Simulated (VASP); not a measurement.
All values below come from PBEsol GGA, VASP's PBE PAW potentials (set 64) (plane waves; VASP).

VASP ran on this input.

File KPOINTS:
```
Automatic mesh
0
gamma
  12 12 10
```

### INCAR
```
SYSTEM  =  MnSi
PREC  =  Accurate; ENCUT  =  400; LREAL  =  .FALSE.
LASPH  =  .TRUE.
EDIFF  =  1E-6; NELM  =  100; ALGO  =  Normal
LMAXMIX  =  4
ISMEAR  =  1; SIGMA  =  0.1
GGA  =  PS
MAGMOM  =  4.0 0.0
ISPIN  =  2
IBRION  =  2; NSW  =  60; ISIF  =  3
EDIFFG  =  -0.01
LWAVE  =  .FALSE.; LCHARG  =  .FALSE.; LORBIT  =  10
```

File POSCAR:
```
MnSi
1
    3.2329760000     0.0000000000     0.0000000000
   -1.6164880000     2.7998390000     0.0000000000
    0.0000000000     0.0000000000     3.1552240000
Mn Si
1 1
Direct
  0.0000000000   0.0000000000   0.0000000000
  0.6666670000   0.3333330000   0.5000000000
```

POTCAR, in this order: Mn_pv Si (PBE.64 set). Program: vasp_std.

Energy and stress use the plane-wave basis of the starting cell. The moments were started parallel, and other spin orders were not tried in this run.

Task: Predict the energy per atom (σ→0), cell moment, volume per atom, band gap (on the k-mesh).

Result: 
energy per atom (σ→0): -8.130 eV/atom
cell moment: 0.00 μB
band gap (on the k-mesh): none (metal, semimetal or under 0.01 eV)
volume per atom: 11.21 Å³/atom

**OSZICAR**
```
...
  21 F= -.16260339E+02 E0= -.16260438E+02  d E =0.650138E-05  mag=    -0.0000
       N       E                     dE             d eps       ncg     rms          rms(c)
DAV:   1    -0.162606785476E+02   -0.33925E-03   -0.31699E-03  6396   0.955E-01    0.179E-01
DAV:   2    -0.162607605493E+02   -0.82002E-04   -0.28837E-03  6792   0.914E-01    0.171E-01
DAV:   3    -0.162603554682E+02    0.40508E-03   -0.81400E-04  6816   0.489E-01    0.199E-02
DAV:   4    -0.162603502316E+02    0.52366E-05   -0.23725E-05  6792   0.377E-02    0.559E-03
DAV:   5    -0.162603499535E+02    0.27805E-06   -0.60380E-07  4260   0.996E-03
  22 F= -.16260350E+02 E0= -.16260453E+02  d E =-.463884E-05  mag=    -0.0000
```

The structure was generated: MnSi was put into the WC type (P-6m2), which need not be its known phase. This run relaxes it. Symmetry was kept, so distortions that lower it aren't found.
